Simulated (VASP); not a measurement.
Output of a VASP run:

OSZICAR:
```
       N       E                     dE             d eps       ncg     rms          rms(c)
DAV:   1     0.409422164954E+03    0.40942E+03   -0.29179E+04  1320   0.164E+03
DAV:   2     0.136208307413E+02   -0.39580E+03   -0.38425E+03  1441   0.366E+02
DAV:   3    -0.100878200924E+02   -0.23709E+02   -0.23398E+02  1535   0.868E+01
DAV:   4    -0.104408730100E+02   -0.35305E+00   -0.35237E+00  1411   0.113E+01
DAV:   5    -0.104441654570E+02   -0.32924E-02   -0.32911E-02  1550   0.108E+00    0.222E+01
DAV:   6    -0.657400900466E+01    0.38702E+01   -0.24929E+01  1628   0.376E+01    0.128E+01
DAV:   7    -0.631280538340E+01    0.26120E+00   -0.22905E+00  1437   0.126E+01    0.929E+00
DAV:   8    -0.642416763988E+01   -0.11136E+00   -0.15528E+00  1449   0.675E+00    0.414E+00
DAV:   9    -0.629352166231E+01    0.13065E+00   -0.38658E-01  1694   0.395E+00    0.104E+00
DAV:  10    -0.629132253527E+01    0.21991E-02   -0.45110E-02  1355   0.121E+00    0.192E-01
DAV:  11    -0.629142418171E+01   -0.10165E-03   -0.77687E-04  1586   0.164E-01    0.144E-01
DAV:  12    -0.629147097887E+01   -0.46797E-04   -0.13246E-04  1389   0.979E-02    0.553E-02
DAV:  13    -0.629143969252E+01    0.31286E-04   -0.13668E-04  1985   0.920E-02    0.119E-02
DAV:  14    -0.629144124241E+01   -0.15499E-05   -0.15118E-05  1360   0.251E-02    0.110E-02
DAV:  15    -0.629144074246E+01    0.49995E-06   -0.24668E-06  1419   0.945E-03    0.120E-03
DAV:  16    -0.629144070188E+01    0.40580E-07   -0.10503E-07   804   0.291E-03
   1 F= -.62914407E+01 E0= -.62916036E+01  d E =0.488736E-03
```

File OUTCAR:
```
------------------------ aborting loop because EDIFF is reached ----------------------------------------
  FORCE on cell =-STRESS in cart. coord.  units (eV):
  Direction    XX          YY          ZZ          XY          YZ          ZX
  --------------------------------------------------------------------------------------
  Total        1.7287039      1.7287039      1.7287039     -0.0000000     -0.0000000     -0.0000000
  in kB       26.6447466     26.6447466     26.6447466     -0.0000000     -0.0000000     -0.0000000
  external PRESSURE =      26.6447466 kB  Pullay stress =       0.0000000 kB
  volume of cell :      103.95
      direct lattice vectors                 reciprocal lattice vectors
     4.701897991  0.000000000  0.000000000     0.212680071  0.000000000  0.000000000
     0.000000000  4.701897991  0.000000000     0.000000000  0.212680071  0.000000000
     0.000000000  0.000000000  4.701897991     0.000000000  0.000000000  0.212680071
  FREE ENERGIE OF THE ION-ELECTRON SYSTEM (eV)
  ---------------------------------------------------
  free  energy   TOTEN  =        -6.2914407019 eV

  energy  without entropy=       -6.2919294383  energy(sigma->0) =       -6.29160361
```
(Selected blocks of OUTCAR.)

### POSCAR
```
Ag2O
1
    4.7018979908     0.0000000000     0.0000000000
    0.0000000000     4.7018979908     0.0000000000
    0.0000000000     0.0000000000     4.7018979908
Ag O
4 2
Direct
  0.7500000000   0.2500000000   0.7500000000
  0.2500000000   0.7500000000   0.7500000000
  0.7500000000   0.7500000000   0.2500000000
  0.2500000000   0.2500000000   0.2500000000
  0.0000000000   0.0000000000   0.0000000000
  0.5000000000   0.5000000000   0.5000000000
```

Question: Reconstruct the remaining input files.

Answer: One answer among several that fit: the input of the run itself, optB86b-vdW, plane waves, VASP's PBE PAW potentials (set 64).

File KPOINTS:
```
Automatic mesh
0
Gamma
7 7 7
0 0 0
```

### INCAR
```
SYSTEM = Ag2O
PREC = Accurate
ENCUT = 520
EDIFF = 1E-7
NELM = 100
ALGO = Normal
LREAL = .FALSE.
LASPH = .TRUE.
ISMEAR = 1
SIGMA = 0.1
GGA = MK
PARAM1 = 0.1234
PARAM2 = 1.0
LUSE_VDW = .TRUE.
AGGAC = 0.0
LMAXMIX = 4
LWAVE = .FALSE.
LCHARG = .FALSE.
ISIF = 2
```

POTCAR, in this order: Ag O (PBE.64 set). Program: vasp_std.

The compound is Ag2O in the cuprite structure. This cell is one point of a volume scan, at 0.97 of the reference volume.
